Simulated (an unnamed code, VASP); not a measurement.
## Al2SnSe4S (1T-SnSSe under alpha-Al2Se3 ferroelectric layer, AA'): VASP beside the unnamed code

Aim: how closely do two programs agree when they are given the same cell, functional and k mesh? The structure shown is the start of the unnamed-code relaxation below; VASP solves that cell, so the two are compared at the walk's first step.

Calculated with the unnamed code; plane waves, with VASP 6.6.1 beside it; PBE with D3(BJ).

### 1. The starting structure

The cell holds 8 atoms: 4 Se, 1 Sn, 1 S and 2 Al. Cell: a = 3.788 Å, b = 3.787 Å, c = 54.410 Å, α = 90.0°, β = 90.0°, γ = 120.0°. Vacuum lies along c.

### 2. The unnamed code: relaxation, PBE with D3(BJ)

The unnamed code runs on its default PAW (the set named soft_2) files.

The two programs are compared at the cell with which this relaxation starts, whose forces are those of its first step.

input.yaml reads:

```yaml
crystal:
  lattice:
    - [3.7875, 0.0, 0.0]
    - [-1.89375, 3.2800712168, 0.0]
    - [0.0, 0.0, 54.4099894822]
  atoms:
    - { symbol: Se, position: [0.6666666667, 0.3333333333, 0.3923911804] }
    - { symbol: Sn, position: [0.0, 0.0, 0.4135902992] }
    - { symbol: S, position: [0.3333333333, 0.6666666667, 0.4300289569] }
    - { symbol: Se, position: [0.3333333333, 0.6666666667, 0.4860848398] }
    - { symbol: Al, position: [0.0, 0.0, 0.5094259007] }
    - { symbol: Se, position: [0.0, 0.0, 0.5537192377] }
    - { symbol: Al, position: [0.6666666667, 0.3333333333, 0.584635097] }
    - { symbol: Se, position: [0.3333333333, 0.6666666667, 0.6076088196] }
  periodic: [true, true, false]
kpoints:
  mp_grid: { grid: [12, 12, 1] }
hamiltonian:
  xc: pbe
  dispersion: d3bj
scf:
  occupations: { method: fermi_dirac, width: 0.05 }
  convergence: { dr2_threshold: 1.0e-09 }
relax:
  f_tol: 0.004
  max_steps: 90
  cell: {}
output:
  write_potential: true
  write_density: true
  volumetric_format: npy
```

Run with:

```
dft run input.yaml --threads 4 --pin off --max-ram 6144MiB --backend cpu --events-out ev --progress --plain --runs-dir out
```

Numbers of over 12 decimals in the logs are rounded to 6 here.

The program printed:

```text
Warning: relax.cell: scf.convergence.dr2_threshold = 1e-9 eV is looser than the 1.69734748322e-10 eV advised for a relaxation that steers and ends on the stress (1e-10 eV for each atom of the cell: 8, times the square of relax.cell.stress_2d_tol = 0.05 N/m over 21.7 Å (the atoms' height at the walk's start and 5 Å past either face), 2.303e-2 GPa, over a crystal's default 0.05). What an SCF threshold leaves in a stress goes as its square root, and in the free energy as the threshold itself, and one threshold admits the most on a small cell: [figures from the program's tests cut] Set scf.convergence.dr2_threshold to 1.69734748322e-10 eV or tighter. [rest of the remark cut]
Engine: dft, x86_64-unknown-linux-gnu
Pseudopotentials: kind: paw
Pseudopotential: Se, paw, valence charge 16, recommended cutoff 420 eV (normal), Se.paw
Pseudopotential: Sn, paw, valence charge 14, recommended cutoff 420 eV (normal), Sn.paw
Pseudopotential: S, paw, valence charge 6, recommended cutoff 420 eV (normal), S.paw
Pseudopotential: Al, paw, valence charge 3, recommended cutoff 420 eV (normal), Al.paw
Functional definition: PBE
  parameter kappa = 0.804
  parameter beta = 0.066725
  exchange = pbe_x(kappa = kappa, mu = beta*pi^2/3)
  correlation = pbe_c(beta = beta)
Crystal: 8 atoms, lattice volume = 675.950 Å³
Basis set: ecut = 420 eV, 13249 PW (Γ), exchange–correlation on 54×54×750 points (8 copies of the dense FFT grid, shifted against one another)
Bands: 54, of which v1, the nominal top of the filled ones, is band 45 counted from 1 (44 counted from 0)
Symmetry: 6 space group operations
Space group: P3m1 (ITA 156), of the structure as read, at distance tolerance 8.8e-5 Å
k-points: 19 of 144 (time reversal used)
Non-local potential: Se, projectors of the file, l = 0: 2, l = 1: 2, l = 2: 3, l = 3: 1
Non-local potential: Sn, projectors of the file, l = 0: 2, l = 1: 2, l = 2: 2, l = 3: 2
Non-local potential: S, projectors of the file, l = 0: 2, l = 1: 2, l = 2: 2
Non-local potential: Al, projectors of the file, l = 0: 2, l = 1: 2, l = 2: 1
PAW form: soft (Blöchl's): semilocal exchange-correlation on the pseudo side does not see the compensation charge
PAW one-centre angular grid: Se, 590 points (default); XC on 64 Gauss nodes
PAW one-centre angular grid: Sn, 590 points (default); XC on 64 Gauss nodes
PAW one-centre angular grid: S, 110 points (default); XC on 64 Gauss nodes
PAW one-centre angular grid: Al, 110 points (default); XC on 64 Gauss nodes
Initial density: superposition of atomic densities (neutral atoms: chi_scale 0, normalization atom), corrected by the library's trained network
Initial wavefunctions: pseudopotential atomic-orbital guess
Functional: x = pbe(κ = 0.804, μ = 0.219515), c = pbe(β = 0.066725)
SCF iter   1: F=—  HF=-29881.986239 eV  |F-HF|=—  |Δ(HF+E_count)|=         —  Δρ=1.86e-3  dr2=5.58e-1  ethr=1.77e-3  ⟨swp⟩=16.7  Hψ=6692  notcnv=0  defer=13
preconditioner: auto → Resta (q_TF=auto, 1.950 Å⁻¹)  ε∞=1.9  [insulator: Δε(μ)=1.016 eV  Ē_g=9.633 eV  σ=0.050 eV  W_gap=1.00  n_scr=74 (ndim 8)  ℏωp=9.0 eV  f_vac=0.717  D(μ)=0.00/eV (n_scr^D=0)  ε∞_Penn≈1.9  vacuum switching on, ρ_ref=6.7e-3 e/Å³]
SCF iter   2: F=—  HF=-29882.471573 eV  |F-HF|=—  |Δ(HF+E_count)|=   4.85e-1  Δρ=1.03e-2  dr2=5.65e1  ethr=6.20e-4  ⟨swp⟩=4.9  Hψ=1935  notcnv=0  defer=61  recentre
preconditioner: auto → LDOS  [metal: Δε(μ)=0.025 eV  Ē_g=9.157 eV  σ=0.050 eV  W_gap=0.13  n_scr=74 (ndim 8)  ℏωp=8.9 eV  f_vac=0.717  D(μ)=5.79/eV (n_scr^D=20)  β→1.0]
SCF iter   3: F=—  HF=-29881.971379 eV  |F-HF|=—  |Δ(HF+E_count)|=   5.00e-1  Δρ=1.48e-3  dr2=4.57e-1  ethr=6.20e-4  ⟨swp⟩=4.2  Hψ=1817  notcnv=0  defer=45
SCF iter   4: F=—  HF=-29881.947019 eV  |F-HF|=—  |Δ(HF+E_count)|=   2.44e-2  Δρ=1.03e-3  dr2=2.39e-1  ethr=5.08e-4  ⟨swp⟩=2.0  Hψ=1375  notcnv=0  defer=52
SCF iter   5: F=—  HF=-29881.927966 eV  |F-HF|=—  |Δ(HF+E_count)|=   1.91e-2  Δρ=4.79e-4  dr2=8.57e-2  ethr=2.66e-4  ⟨swp⟩=3.0  Hψ=1396  notcnv=0  defer=60
SCF iter   6: F=—  HF=-29881.923614 eV  |F-HF|=—  |Δ(HF+E_count)|=   4.35e-3  Δρ=3.44e-4  dr2=4.53e-2  ethr=9.52e-5  ⟨swp⟩=3.1  Hψ=1527  notcnv=0  defer=43
SCF iter   7: F=—  HF=-29881.921799 eV  |F-HF|=—  |Δ(HF+E_count)|=   1.82e-3  Δρ=2.47e-4  dr2=3.11e-2  ethr=5.03e-5  ⟨swp⟩=1.9  Hψ=1200  notcnv=0  defer=43
[...]
SCF iter   2: F=—  HF=-29884.928296 eV  |F-HF|=—  |Δ(HF+E_count)|=   2.82e-5  Δρ=2.62e-5  dr2=4.02e-5  ethr=2.82e-8  ⟨swp⟩=2.8  Hψ=1574  notcnv=0
SCF iter   3: F=—  HF=-29884.928295 eV  |F-HF|=—  |Δ(HF+E_count)|=   9.26e-7  Δρ=1.81e-5  dr2=2.70e-5  ethr=2.82e-8  ⟨swp⟩=3.0  Hψ=1600  notcnv=0
SCF iter   4: F=—  HF=-29884.928291 eV  |F-HF|=—  |Δ(HF+E_count)|=   4.08e-6  Δρ=7.55e-6  dr2=4.26e-6  ethr=2.82e-8  ⟨swp⟩=1.9  Hψ=1352  notcnv=0
SCF iter   5: F=—  HF=-29884.928272 eV  |F-HF|=—  |Δ(HF+E_count)|=   1.88e-5  Δρ=2.41e-6  dr2=3.76e-7  ethr=4.73e-9  ⟨swp⟩=2.1  Hψ=1476  notcnv=0
SCF iter   6: F=—  HF=-29884.928272 eV  |F-HF|=—  |Δ(HF+E_count)|=   4.45e-8  Δρ=5.95e-7  dr2=1.31e-8  ethr=4.18e-10  ⟨swp⟩=2.6  Hψ=1544  notcnv=0
SCF iter   7: F=-29884.928272 eV  HF=-29884.928272 eV  |F-HF|=1.18e-9  |Δ(HF+E_count)|=   2.34e-9  Δρ=1.70e-7  dr2=4.88e-10  ethr=1.11e-12  ⟨swp⟩=10.3  Hψ=8326  notcnv=0
SCF 11 converged in 7 iterations: F = -29884.928272 eV  dr2 = 4.88e-10
  Residual-converged pass: ⟨swp⟩=1.1  Hψ=1104  notcnv=0  max |occ|·‖R‖ = 7.0e-9 eV (tolerance 1.0e-8 eV)  dr2=4.88e-10  dr2_onsite=2.67e-11  max |Δocc| = 8.2e-12
relax step  11: F+E_penalty+E_count = -29884.92827226 eV  Δ(F+E_penalty+E_count) = -2.325e-5 eV  max|allowed force component| = 3.496e-3 eV/Å  Δτ_max = 0.0028 Å  P = -0.003 N/m  Ω = 658.516 Å³  energy of the carried Pulay correction = +1.240e-3 eV  fix = [c, alpha, beta]  reactions: c -0.000 N/m  (7 SCF iters, accepted)
Basis set: ecut = 420 eV, 12925 PW (Γ), exchange–correlation on 50×50×750 points (8 copies of the dense FFT grid, shifted against one another)
Initial wavefunctions: pseudopotential atomic-orbital guess (no wavefunctions were taken with the density)
iter 1 solved again at ethr=3.17e-7 eV; its pass at ethr=3.10e-3 eV (dr2=2.85e-4 eV) is discarded
SCF iter   1: F=—  HF=-29884.927511 eV  |F-HF|=—  |Δ(HF+E_count)|=         —  Δρ=1.03e-5  dr2=1.13e-7  ethr=3.17e-7  ⟨swp⟩=6.5  Hψ=9991  notcnv=0
eigensolver tolerance schedule: the retry pair's looser diagonalisation over-reported the residual by 2520.77 of it (diagonalisation noise at 0.35 of the residual, at the tolerance the schedule requests for it); recorded, not acted on — ethr = c·dr2/N_el stays at c = 1.0e-1
SCF iter   2: F=—  HF=-29884.927475 eV  |F-HF|=—  |Δ(HF+E_count)|=   3.56e-5  Δρ=3.25e-6  dr2=1.48e-7  ethr=1.26e-10  ⟨swp⟩=5.0  Hψ=3344  notcnv=0
SCF iter   3: F=—  HF=-29884.927475 eV  |F-HF|=—  |Δ(HF+E_count)|=   8.18e-8  Δρ=1.69e-6  dr2=5.37e-8  ethr=1.26e-10  ⟨swp⟩=2.7  Hψ=1985  notcnv=0
SCF iter   4: F=—  HF=-29884.927475 eV  |F-HF|=—  |Δ(HF+E_count)|=   4.97e-9  Δρ=5.40e-7  dr2=3.77e-9  ethr=5.97e-11  ⟨swp⟩=2.9  Hψ=1704  notcnv=0
SCF iter   5: F=-29884.927475 eV  HF=-29884.927475 eV  |F-HF|=1.67e-10  |Δ(HF+E_count)|=  2.22e-10  Δρ=1.80e-7  dr2=5.26e-10  ethr=1.11e-12  ⟨swp⟩=13.5  Hψ=8930  notcnv=0
SCF 12 converged in 5 iterations: F = -29884.927475 eV  dr2 = 5.26e-10
relax step  12: F+E_penalty+E_count = -29884.92747535 eV  Δ(F+E_penalty+E_count) = +7.969e-4 eV  max|allowed force component| = 3.362e-3 eV/Å  Δτ_max = 0.0000 Å  P = -0.027 N/m  Ω = 658.516 Å³  fix = [c, alpha, beta]  reactions: c -0.000 N/m  stress off target by 2.75e-2 N/m on what of the cell is left free  SCF on the basis re-selected at this cell (its energy is not comparable with the rows above)  (5 SCF iters)
basis re-selected at this cell: Δ(F+E_penalty+E_count) = +7.969e-4 eV, ΔP = -0.025 N/m vs the last step (what re-selecting the basis moved, of the pressure what is left beyond the Pulay correction that the steps carried, after the strain that the cell walked since its last selection, with what the two solves' SCF thresholds leave and, on support functions, any second-order correction that the steps lacked; it is no measure of the basis error at this ecutwfc). The dense FFT grid was sized anew with the basis: this SCF ran on 25×25×375 points, the steps before it on 27×27×375, so part of this shift can come from that change (see relax.cell in the input reference). [rest of the remark cut]
SCF converged after 5 iterations
Free energy (F): -29884.927475 eV
Harris-Foulkes:  -29884.927475 eV  (|F-HF|=1.67e-10)
Internal energy: -29884.920411 eV  (E = F + TS)
E sigma→0 (E₀):  -29884.923943 eV
Entropy (-TS):   -0.007065 eV (-0.883 meV/atom)
Fermi energy:    -5.699388 eV
--- Per-component energies (eV) ---
  E_band       = -2846.110828
  E_kinetic    = 816.898290
  E_local      = -499429.665830  (includes V_loc(G=0)·N_el)
  E_nonlocal   = -2366.673649
  E_hartree    = 249132.628264
  E_xc         = -975.696101
  E_vxc        = -634.217873  (∫ρ·V_xc dr)
  E_paw        = -13320.497487  (= ΣΔE_a)
  E_vpaw       = 502.298071  (= ΣTr[D̂ρ^β])
  E_aug_tail   = -0.002381  (compensation charges beyond the density's cutoff)
  E_ewald      = 236260.316405
  E_disp       = -2.227921  (pairwise vdW)
  E_smearing   = -0.007065  (= −TS)
  E_closure    = 0.000000  (closes the sum)
  Σ components = -29884.927475   (vs F -29884.927475, Δ=0.00e0)
--- Forces (eV/Å), atoms counted from 1 ---
  atom   1  Se     0.00000000    -0.00000000     0.00322081
  atom   2  Sn     0.00000000    -0.00000000    -0.00323981
  atom   3  S      0.00000000     0.00000000    -0.00016196
  atom   4  Se     0.00000000     0.00000000    -0.00012161
  atom   5  Al     0.00000000    -0.00000000     0.00336200
  atom   6  Se     0.00000000     0.00000000    -0.00294773
  atom   7  Al     0.00000000     0.00000000     0.00059626
  atom   8  Se     0.00000000    -0.00000000    -0.00071138
  max |Σ_I F_I| component: 3.42e-6 eV/Å
--- 2D stress c σ (N/m, compression-positive) ---
       -0.027489      -0.000000       0.000000
       -0.000000      -0.027489      -0.000000
        0.000000      -0.000000      -0.000000
  P = ½ c Tr σ = -0.0275 N/m
--- Band table (eV; the first three rows and the last of 19) ---
  k-point 0: bands = [... 41 lower, -6.2623, -6.2623, -5.8171, -5.8171, -4.8758, -3.7411, -3.2806, -2.5941, ... 5 higher]
  k-point 1: bands = [... 41 lower, -6.6157, -6.4580, -6.1633, -5.7731, -4.5386, -3.3294, -2.8489, -2.2351, ... 5 higher]
  k-point 2: bands = [... 41 lower, -6.8295, -6.6909, -6.6123, -5.7985, -4.2769, -2.9381, -2.5234, -2.2108, ... 5 higher]
  k-point 18: bands = [... 41 lower, -7.7748, -7.6202, -7.5434, -6.2157, -4.6740, -3.6175, -2.5092, -1.3647, ... 5 higher]
  the weakly bound empty levels are not read free of the cell's end (no_gap_told)
--- Relaxed structure (11 steps of the walk, 11 accepted, 1 SCFs on fresh bases) ---
  F+E_penalty+E_count = -29884.92747535 eV   max|allowed force component| = 3.362e-3 eV/Å   (the final SCF, on the basis selected at the relaxed cell)
  cell:  # Å, volume = 658.5156 Å³
    - [3.738337, 0.0, 0]
    - [-1.869168, 3.237494, 0]
    - [0, 0, 54.4099894822]
  atoms:
    - { symbol: Se, position: [0.666667, 0.333333, 0.371780] }
    - { symbol: Sn, position: [-1.8503717076816678e-17, -3.238150488543893e-17, 0.401576] }
    - { symbol: S, position: [0.333333, 0.666667, 0.428596] }
    - { symbol: Se, position: [0.333333, 0.666667, 0.496791] }
    - { symbol: Al, position: [-1.8503717076816678e-17, -3.238150488543893e-17, 0.517640] }
    - { symbol: Se, position: [-1.8503717076816678e-17, -3.238150488543893e-17, 0.560278] }
    - { symbol: Al, position: [0.666667, 0.333333, 0.588977] }
    - { symbol: Se, position: [0.333333, 0.666667, 0.611847] }
```

Wall time 8.7 min (4 threads of Intel Xeon at 2.50GHz (Skylake/Cascade Lake), shared host); peak memory 1.5 GiB.

The column dr2 measures how far the density is from self-consistency, as an energy; F and HF (Harris–Foulkes) agree once it is small.

[end of part 1 of 2]

[Lines on the potential files, build, host, timing and source positions are cut from VASP's logs without a mark.]

[Logs are printed without paths, hosts, clocks, repeated set-up lines and the standing remarks that a program may print on its own settings, such as how far it seeks lower states.]

[Hosts, paths, dates, database ids (printed as entryN), source tags and the programs' standing remarks are cut or masked in the printed files.]

[VASP runs that did not converge can be left out without a line of their own.]
